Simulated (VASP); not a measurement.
Output of a VASP run:

File OSZICAR:
```
       N       E                     dE             d eps       ncg     rms          rms(c)
DAV:   1     0.207010661079E+03    0.20701E+03   -0.14037E+04 10692   0.497E+02
DAV:   2    -0.812969702221E+02   -0.28831E+03   -0.25381E+03 12220   0.175E+02
DAV:   3    -0.973186745028E+02   -0.16022E+02   -0.15675E+02 17640   0.343E+01
DAV:   4    -0.977577611003E+02   -0.43909E+00   -0.43420E+00 14696   0.430E+00
DAV:   5    -0.977614770522E+02   -0.37160E-02   -0.37155E-02 14192   0.487E-01    0.167E+01
DAV:   6    -0.875551105309E+02    0.10206E+02   -0.46064E+00 15854   0.961E+00    0.720E+00
DAV:   7    -0.838202845186E+02    0.37348E+01   -0.12090E+00 12110   0.420E+00    0.419E+00
DAV:   8    -0.840876930210E+02   -0.26741E+00   -0.54146E-01 11168   0.292E+00    0.180E+00
DAV:   9    -0.841605262815E+02   -0.72833E-01   -0.28601E-01 10776   0.200E+00    0.924E-01
DAV:  10    -0.842536270356E+02   -0.93101E-01   -0.21207E-01 10758   0.168E+00    0.102E+00
DAV:  11    -0.842969421766E+02   -0.43315E-01   -0.79218E-02 10774   0.107E+00    0.227E-01
DAV:  12    -0.843129357719E+02   -0.15994E-01   -0.10050E-02 11682   0.372E-01    0.135E-01
DAV:  13    -0.843078448807E+02    0.50909E-02   -0.25763E-03 11600   0.201E-01    0.859E-02
DAV:  14    -0.843146094926E+02   -0.67646E-02   -0.11790E-03 11146   0.126E-01    0.422E-02
DAV:  15    -0.843152848116E+02   -0.67532E-03   -0.25560E-04 12564   0.614E-02    0.188E-02
DAV:  16    -0.843153745280E+02   -0.89716E-04   -0.43316E-05 11762   0.282E-02    0.745E-03
DAV:  17    -0.843153884090E+02   -0.13881E-04   -0.45795E-06 12760   0.878E-03    0.333E-03
DAV:  18    -0.843153845378E+02    0.38712E-05   -0.22400E-06 11710   0.649E-03    0.302E-03
DAV:  19    -0.843153878443E+02   -0.33065E-05   -0.31952E-07 11992   0.232E-03    0.169E-03
DAV:  20    -0.843153887777E+02   -0.93341E-06   -0.12436E-07 11268   0.146E-03    0.460E-04
DAV:  21    -0.843153891281E+02   -0.35040E-06   -0.59294E-08 10376   0.978E-04    0.144E-04
DAV:  22    -0.843153891138E+02    0.14294E-07   -0.79303E-09  8392   0.266E-04
   1 F= -.84315389E+02 E0= -.84315389E+02  d E =-.599957E-36
 imaginary and real dielectric function
```

**OUTCAR**
```
------------------------ aborting loop because EDIFF is reached ----------------------------------------
  FORCE on cell =-STRESS in cart. coord.  units (eV):
  Direction    XX          YY          ZZ          XY          YZ          ZX
  --------------------------------------------------------------------------------------
  Total       -0.0296620     -0.0296620     -0.4158472      0.0000000      0.0000000      0.0000000
  in kB       -0.3992612     -0.3992612     -5.5974494      0.0000000      0.0000000      0.0000000
  external PRESSURE =      -2.1319906 kB  Pullay stress =       0.0000000 kB
  volume of cell :      119.03
      direct lattice vectors                 reciprocal lattice vectors
     5.132990531  0.000000000  0.000000000     0.194818205  0.112478342  0.000000000
    -2.566495266  4.445300224  0.000000000     0.000000000  0.224956684  0.000000000
     0.000000000  0.000000000  5.216541412     0.000000000  0.000000000  0.191697894
 POSITION                                       TOTAL-FORCE (eV/Angst)
 -----------------------------------------------------------------------------------
     -0.00000      2.96353      4.05905        -0.000000      0.000000     -0.002115
      2.56650      1.48177      1.15749         0.000000     -0.000000      0.002115
      0.00000      0.00000      2.60827        -0.000000      0.000000     -0.000000
      0.00000      0.00000      4.58359        -0.000000     -0.000000     -0.228216
      0.00000      0.00000      0.63295        -0.000000      0.000000      0.228216
 -----------------------------------------------------------------------------------
    total drift:                                0.000000      0.000000      0.000000
  FREE ENERGIE OF THE ION-ELECTRON SYSTEM (eV)
  ---------------------------------------------------
  free  energy   TOTEN  =       -84.3153891138 eV

  energy  without entropy=      -84.3153891138  energy(sigma->0) =      -84.31538911

 plasma frequency squared (from intraband transitions) (eV^2)
  --------------------------------------------------------------------------------------
       0.000       0.000       0.000
       0.000       0.000       0.000
       0.000       0.000       0.000

 plasma frequency squared (from interband transitions, int dw w eps(2)(w)) (eV^2)
  --------------------------------------------------------------------------------------
     331.560       0.000      -0.000      -0.000      -0.000       0.000
      -0.000       0.000     331.560       0.000       0.000      -0.000
      -0.000      -0.000       0.000       0.000     347.769       0.000
```
(Selected blocks of OUTCAR.)

POSCAR:
```
K2PtC2
1
    5.1329905314     0.0000000000     0.0000000000
   -2.5664952657     4.4453002243    -0.0000000000
   -0.0000000000    -0.0000000000     5.2165414117
K Pt C
2 1 2
Direct
  0.3333330000   0.6666670000   0.7781120046
  0.6666670000   0.3333330000   0.2218879954
  0.0000000000   0.0000000000   0.5000000000
  0.0000000000   0.0000000000   0.8786651285
  0.0000000000   0.0000000000   0.1213348715
```

**Question.** Reconstruct the remaining input files.

**Answer.** One answer among several that fit: the input of the run itself, r2SCAN meta-GGA, plane waves, VASP's PBE PAW potentials (set 64).

File KPOINTS:
```
kpoints
0
gamma
9 9 8
```

**INCAR**
```
LOPTICS = T
SYSTEM = K2PtC2
EDIFF = 1E-7   ! SCF stop (eV)
NBANDS = 66
ENCUT = 520
LWAVE = F
PREC = Accurate
SIGMA = 0.01
CSHIFT = 0.1
ISMEAR = 0
NEDOS = 1001   ! DOS grid
LCHARG = F
LPEAD = T
METAGGA = R2SCAN
LMIXTAU = T
ALGO = Normal   ! blocked Davidson
LMAXMIX = 6
LASPH = T   ! aspherical one-centre terms
NELM = 100   ! most electronic steps
LREAL = F   ! projection in real space or not
```

POTCAR, in this order: K_sv Pt C (PBE.64 set). Program: vasp_std.

The dielectric response may not be converged in the k-mesh; for small gaps it tends to come out too large.

The structure comes from a computed database's K2PtC2 entry (P-3m1); how it stands against other phases isn't given here. It was relaxed first.
